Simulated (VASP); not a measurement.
# NaHgCl3 (Pm-3m) in VASP: further runs, part 2 of 2

VASP 6.6.1. Earlier steps stand in the parts before.

## (3) Single point, PBE (28.01 Å³/atom)

This run uses another cell than the first one, of 28.01 Å³/atom.

File INCAR:

```
SYSTEM = NaHgCl3
ALGO     = Normal         ! electronic algorithm
EDIFF    = 1E-6           ! SCF threshold, eV
ENCUT    = 500            ! plane-wave cutoff, eV
GGA      = PE             ! functional
GGA_COMPAT= .False.      
ISIF     = 2              ! what is computed and relaxed
ISMEAR   = -1             ! smearing method
LASPH    = .True.         ! aspherical terms in the spheres
LCHARG   = .False.        ! write CHGCAR
LREAL    = .False.        ! projectors in reciprocal space
LWAVE    = .False.        ! write WAVECAR
NBANDS   = 28             ! bands
NELM     = 120            ! most SCF steps
PREC     = Accurate       ! precision mode
SIGMA    = 0.02           ! smearing width, eV
```

File KPOINTS:

```
k-points
0
Gamma
  4 4 4
  0 0 0
```

File POSCAR:

```
NaHgCl3
1.0
    5.1931976200      0.0000000000      0.0000000000
    0.0000000000      5.1931976200      0.0000000000
    0.0000000000      0.0000000000      5.1931976200
Na Hg Cl
1 1 3
Direct
    0.0000000000      0.0000000000      0.0000000000
    0.5000000000      0.5000000000      0.5000000000
    0.5000000000      0.5000000000      0.0000000000
    0.5000000000      0.0000000000      0.5000000000
    0.0000000000      0.5000000000      0.5000000000
```

Potentials or basis: VASP PAW PBE potentials, release 64 (Na_pv, Hg, Cl).

Launch:

```console
$ cat potpaw_PBE.64/Na_pv/POTCAR potpaw_PBE.64/Hg/POTCAR potpaw_PBE.64/Cl/POTCAR > POTCAR
$ mpirun -np 1 vasp_std > vasp.out
```

OUTCAR:

```text
SYSTEM = NaHgCl3
   EDIFF = 1E-6
   ENCUT = 500
   GGA = PE
   ISIF = 2
   ISMEAR = -1
   LASPH = .True.
   LREAL = .False.
   NELM = 120
   PREC = Accurate

 ion  position               nearest neighbor table
   1  0.000  0.000  0.000-
   2  0.500  0.500  0.500-   3 2.60   4 2.60   5 2.60   3 2.60   4 2.60   5 2.60
   3  0.500  0.500  0.000-   2 2.60   2 2.60
   4  0.500  0.000  0.500-   2 2.60   2 2.60
   5  0.000  0.500  0.500-   2 2.60   2 2.60

  LATTYP: Found a simple cubic cell.
 ALAT       =     5.1931976200

  Lattice vectors:

 A1 = (   5.1931976200,   0.0000000000,   0.0000000000)
 A2 = (   0.0000000000,   5.1931976200,   0.0000000000)
 A3 = (   0.0000000000,   0.0000000000,   5.1931976200)

Analysis of symmetry for initial positions (statically):
=====================================================================
 Subroutine PRICEL returns:
 Original cell was already a primitive cell.

 Routine SETGRP: Setting up the symmetry group for a
 simple cubic supercell.

 Subroutine GETGRP returns: Found 48 space group operations
 (whereof 48 operations were pure point group operations)
 out of a pool of 48 trial point group operations.

The static configuration has the point symmetry O_h .

Analysis of symmetry for dynamics (positions and initial velocities):
=====================================================================
 Subroutine PRICEL returns:
 Original cell was already a primitive cell.

 Routine SETGRP: Setting up the symmetry group for a
 simple cubic supercell.

 Subroutine GETGRP returns: Found 48 space group operations
 (whereof 48 operations were pure point group operations)
 out of a pool of 48 trial point group operations.

The dynamic configuration has the point symmetry O_h .

[... 105 lines left out ...]
   EFERMI_NEDOS =   21; number of points for ismear=-14 and -15
   IALGO  =     38    algorithm
   IMIX   =      4    mixing-type and parameters
     AMIX     =   0.40;   BMIX     =  1.00
     AMIX_MAG =   1.60;   BMIX_MAG =  1.00
  volume/ion in A,a.u.               =      28.01       189.03
  Fermi-wavevector in a.u.,A,eV,Ry     =   1.078102  2.037318 15.814114  1.162305
  Thomas-Fermi vector in A             =   2.214032
   LORBIT       =      0    0 simple, 1 ext, 2 COOP (PROOUT), +10 PAW based schemes
   GGA     = PE    functional components
   LHFCALC =     F    Hartree Fock is set to
   AEXX    =    0.0000 exact exchange contribution
   IVDW    =     0    specifies the selected vdW correction
   LEPSILON=     F    determine dielectric tensor
   LRPA    =     F    only Hartree local field effects (RPA)
 non-spin polarized calculation
  energy-cutoff  :      500.00
  volume of cell :      140.06
 maximum number of plane-waves:      3585
 NGX is ok and might be reduce to    40
   NGX = 19   NGY = 19   NGZ = 19

 number of electron      40.0000014 magnetization

 Free energy of the ion-electron system (eV)
  ---------------------------------------------------
  ext. energy  EPLUGINS =         0.00000000
  ---------------------------------------------------
  free energy    TOTEN  =       -11.38329090 eV

  energy without entropy =      -11.38119984  energy(sigma->0) =      -11.38224537

 E-fermi :   0.4469     XC(G=0):  -7.8883

 val. band max:        0.4042819262   @ k =   0.5000   0.5000   0.5000
 cond. band min:       1.4160433739   @ k =   0.2500   0.0000   0.0000
 fundamental gap:      1.0117614477
 Fermi energy:         0.4469054087

 k-point     1 :       0.0000    0.0000    0.0000
  band No.  band energies     occupation
      1     -23.6377      2.00000
      2     -23.6377      2.00000
      3     -23.6377      2.00000
      4     -14.3170      2.00000
      5     -13.7098      2.00000
      6     -13.7098      2.00000
[... 299 lines left out ...]
     27       8.4965      0.00000
     28       8.4965      0.00000

------------------------ aborting loop because EDIFF is reached ----------------------------------------

  FORCE on cell =-STRESS in cart. coord.  units (eV):
  Direction    XX          YY          ZZ          XY          YZ          ZX
  --------------------------------------------------------------------------------------
  -------------------------------------------------------------------------------------
  Total        1.9576323      1.9576323      1.9576323     -0.0000000     -0.0000000      0.0000000
  in kB       22.3942827     22.3942827     22.3942827     -0.0000000     -0.0000000      0.0000000
  external PRESSURE =      22.3942827 kB  Pullay stress =       0.0000000 kB

 VOLUME and BASIS-vectors are now :
 -----------------------------------------------------------------------------
  energy-cutoff  :      500.00
  volume of cell :      140.06
      direct lattice vectors                 reciprocal lattice vectors
     5.193197620  0.000000000  0.000000000     0.192559589  0.000000000  0.000000000
     0.000000000  5.193197620  0.000000000     0.000000000  0.192559589  0.000000000
     0.000000000  0.000000000  5.193197620     0.000000000  0.000000000  0.192559589

 POSITION                                       TOTAL-FORCE (eV/Angst)
 -----------------------------------------------------------------------------------
      0.00000      0.00000      0.00000         0.000000      0.000000      0.000000
      2.59660      2.59660      2.59660         0.000000      0.000000      0.000000
      2.59660      2.59660      0.00000         0.000000      0.000000      0.000000
      2.59660      0.00000      2.59660         0.000000      0.000000      0.000000
      0.00000      2.59660      2.59660         0.000000      0.000000      0.000000
 -----------------------------------------------------------------------------------
    total drift:                                0.000000     -0.000000     -0.000000

  FREE ENERGIE OF THE ION-ELECTRON SYSTEM (eV)
  ---------------------------------------------------
  free  energy   TOTEN  =       -11.3832908971 eV

  energy  without entropy=      -11.3811998419  energy(sigma->0) =      -11.38224537
```

Wall time 28 s (1 thread of Intel Xeon (Emerald Rapids), shared host); peak memory 0.25 GiB.

What came out:

| Item | Value |
| --- | --- |
| Free energy | -11.3833 eV |
| Pressure | 2.2 GPa |
| Band gap on the k mesh | zero (bands 20 and 21 overlap by 0.60 eV) |

Caveat: spin-orbit coupling is left out, which moves the levels of the heavy elements.

## (4) Single point, r2SCAN

Changes to POSCAR since step 3:

```diff
@@ -2,5 +2,5 @@
 1.0
-    5.1931976200      0.0000000000      0.0000000000
-    0.0000000000      5.1931976200      0.0000000000
-    0.0000000000      0.0000000000      5.1931976200
+    5.2466122007      0.0000000000      0.0000000000
+    0.0000000000      5.2466122007      0.0000000000
+    0.0000000000      0.0000000000      5.2466122007
 Na Hg Cl
```

File INCAR.step1:

```
PREC = Accurate ; ENCUT = 550
ISMEAR = -1 ; SIGMA = 0.02
LREAL = F ; LASPH = T
NELM = 120 ; NBANDS = 28
GGA = PE ; ALGO = Normal
EDIFF = 1E-5 ; LWAVE = T
LCHARG = F ; GGA_COMPAT = F
```

File INCAR.step2:

```
PREC = Accurate ; ENCUT = 550
EDIFF = 1E-6 ; ISMEAR = -1
SIGMA = 0.02 ; LREAL = F
LASPH = T ; NELM = 120
ALGO = Normal ; ISIF = 2
LWAVE = F ; LCHARG = F
METAGGA = R2SCAN ; LMIXTAU = T
NBANDS = 28 ; ISTART = 1
GGA_COMPAT = F
```

File KPOINTS:

```
regular mesh
0
Gamma
  4 4 4
```

Potentials or basis: VASP PAW PBE potentials, release 64 (Na_pv, Hg, Cl).

Launch:

```console
$ cat potpaw_PBE.64/Na_pv/POTCAR potpaw_PBE.64/Hg/POTCAR potpaw_PBE.64/Cl/POTCAR > POTCAR
$ cp INCAR.step1 INCAR
$ mpirun -np 1 vasp_std > vasp.out
$ cp INCAR.step2 INCAR
$ mpirun -np 1 vasp_std > vasp.out
```

OUTCAR:

```text
PREC = Accurate
   ENCUT = 550
   EDIFF = 1E-6
   ISMEAR = -1
   LREAL = F
   LASPH = T
   NELM = 120
   ISIF = 2
   METAGGA = R2SCAN
   ISTART = 1

 ion  position               nearest neighbor table
   1  0.000  0.000  0.000-
   2  0.500  0.500  0.500-   3 2.62   4 2.62   5 2.62   3 2.62   4 2.62   5 2.62
   3  0.500  0.500  0.000-   2 2.62   2 2.62
   4  0.500  0.000  0.500-   2 2.62   2 2.62
   5  0.000  0.500  0.500-   2 2.62   2 2.62

  LATTYP: Found a simple cubic cell.
 ALAT       =     5.2466122007

  Lattice vectors:

 A1 = (   5.2466122007,   0.0000000000,   0.0000000000)
 A2 = (   0.0000000000,   5.2466122007,   0.0000000000)
 A3 = (   0.0000000000,   0.0000000000,   5.2466122007)

Analysis of symmetry for initial positions (statically):
=====================================================================
 Subroutine PRICEL returns:
 Original cell was already a primitive cell.

 Routine SETGRP: Setting up the symmetry group for a
 simple cubic supercell.

 Subroutine GETGRP returns: Found 48 space group operations
 (whereof 48 operations were pure point group operations)
 out of a pool of 48 trial point group operations.

The static configuration has the point symmetry O_h .

Analysis of symmetry for dynamics (positions and initial velocities):
=====================================================================
 Subroutine PRICEL returns:
 Original cell was already a primitive cell.

 Routine SETGRP: Setting up the symmetry group for a
 simple cubic supercell.

 Subroutine GETGRP returns: Found 48 space group operations
 (whereof 48 operations were pure point group operations)
 out of a pool of 48 trial point group operations.

The dynamic configuration has the point symmetry O_h .

[... 104 lines left out ...]
   ISMEAR =    -1;   SIGMA  =   0.02  broadening in eV -4-tet -1-fermi 0-gaus
   EFERMI_NEDOS =   21; number of points for ismear=-14 and -15
   IALGO  =     38    algorithm
   IMIX   =      4    mixing-type and parameters
     AMIX     =   0.40;   BMIX     =  1.00
     AMIX_MAG =   1.60;   BMIX_MAG =  1.00
  volume/ion in A,a.u.               =      28.88       194.92
  Fermi-wavevector in a.u.,A,eV,Ry     =   1.067126  2.016576 15.493753  1.138759
  Thomas-Fermi vector in A             =   2.202733
   LORBIT       =      0    0 simple, 1 ext, 2 COOP (PROOUT), +10 PAW based schemes
   METAGGA = R2SCAN    functional components
   LHFCALC =     F    Hartree Fock is set to
   AEXX    =    0.0000 exact exchange contribution
   IVDW    =     0    specifies the selected vdW correction
   LEPSILON=     F    determine dielectric tensor
   LRPA    =     F    only Hartree local field effects (RPA)
 non-spin polarized calculation
  energy-cutoff  :      550.00
  volume of cell :      144.42
 maximum number of plane-waves:      4260
   NGX = 21   NGY = 21   NGZ = 21

 number of electron      39.9999998 magnetization

 Free energy of the ion-electron system (eV)
  ---------------------------------------------------
  ext. energy  EPLUGINS =         0.00000000
  ---------------------------------------------------
  free energy    TOTEN  =       -76.47693028 eV

  energy without entropy =      -76.47483842  energy(sigma->0) =      -76.47588435

 E-fermi :  -0.2014     XC(G=0):  -8.1655

 val. band max:       -0.2442792373   @ k =   0.5000   0.5000   0.5000
 cond. band min:       1.1115130756   @ k =   0.2500   0.0000   0.0000
 fundamental gap:      1.3557923129
 Fermi energy:        -0.2013716396

 k-point     1 :       0.0000    0.0000    0.0000
  band No.  band energies     occupation
      1     -24.9100      2.00000
      2     -24.9100      2.00000
      3     -24.9100      2.00000
      4     -15.3612      2.00000
      5     -14.7941      2.00000
      6     -14.7941      2.00000
[... 299 lines left out ...]
     27       8.5317      0.00000
     28       8.5317      0.00000

------------------------ aborting loop because EDIFF is reached ----------------------------------------

  FORCE on cell =-STRESS in cart. coord.  units (eV):
  Direction    XX          YY          ZZ          XY          YZ          ZX
  --------------------------------------------------------------------------------------
  -------------------------------------------------------------------------------------
  Total        0.1844955      0.1844955      0.1844955     -0.0000000      0.0000000     -0.0000000
  in kB        2.0467246      2.0467246      2.0467246     -0.0000000      0.0000000     -0.0000000
  external PRESSURE =       2.0467246 kB  Pullay stress =       0.0000000 kB

 VOLUME and BASIS-vectors are now :
 -----------------------------------------------------------------------------
  energy-cutoff  :      550.00
  volume of cell :      144.42
      direct lattice vectors                 reciprocal lattice vectors
     5.246612201  0.000000000  0.000000000     0.190599183  0.000000000  0.000000000
     0.000000000  5.246612201  0.000000000     0.000000000  0.190599183  0.000000000
     0.000000000  0.000000000  5.246612201     0.000000000  0.000000000  0.190599183

 POSITION                                       TOTAL-FORCE (eV/Angst)
 -----------------------------------------------------------------------------------
      0.00000      0.00000      0.00000         0.000000      0.000000      0.000000
      2.62331      2.62331      2.62331         0.000000      0.000000      0.000000
      2.62331      2.62331      0.00000         0.000000      0.000000      0.000000
      2.62331      0.00000      2.62331         0.000000      0.000000      0.000000
      0.00000      2.62331      2.62331         0.000000      0.000000      0.000000
 -----------------------------------------------------------------------------------
    total drift:                                0.000000      0.000000     -0.000000

  FREE ENERGIE OF THE ION-ELECTRON SYSTEM (eV)
  ---------------------------------------------------
  free  energy   TOTEN  =       -76.4769302783 eV

  energy  without entropy=      -76.4748384244  energy(sigma->0) =      -76.47588435
```

Run time: 2.4 min. Hardware: 1 thread of Intel Xeon 8481C, shared host; peak memory 0.28 GiB.

What came out:

| Quantity | Value |
| --- | --- |
| Free energy | -76.4769 eV |
| Pressure | 0.2 GPa |
| Band gap on the k mesh | zero (bands 20 and 21 overlap by 0.16 eV) |

Caveat: the PAW data sets were made with another functional, which shifts forces and pressure a little; spin-orbit coupling is left out, which moves the levels of the heavy elements.

## (5) Overview

```csv
level,cell,k mesh,cutoff (eV),gap on the mesh (eV),pressure (GPa)
r2SCAN,"a = 5.247 Å, 5 atoms",6 × 6 × 6,550,none,0.2
PBE,"a = 5.193 Å, 5 atoms",4 × 4 × 4,500,none,2.2
r2SCAN,"a = 5.247 Å, 5 atoms",4 × 4 × 4,550,none,0.2
```

Alike in all rows: task single point; potentials or basis VASP PAW PBE potentials, release 64 (Na_pv, Hg, Cl); no spin polarisation; smearing fermi-dirac 0.02 eV.

Caveats: spin-orbit coupling is left out, which moves the levels of the heavy elements; the PAW data sets were made with another functional, which shifts forces and pressure a little (at least some runs).

Total energies depend on the potentials used, so only differences within one code and one set of settings carry meaning.

The gap in the log of VASP goes by the Fermi energy; the results here count the filled bands.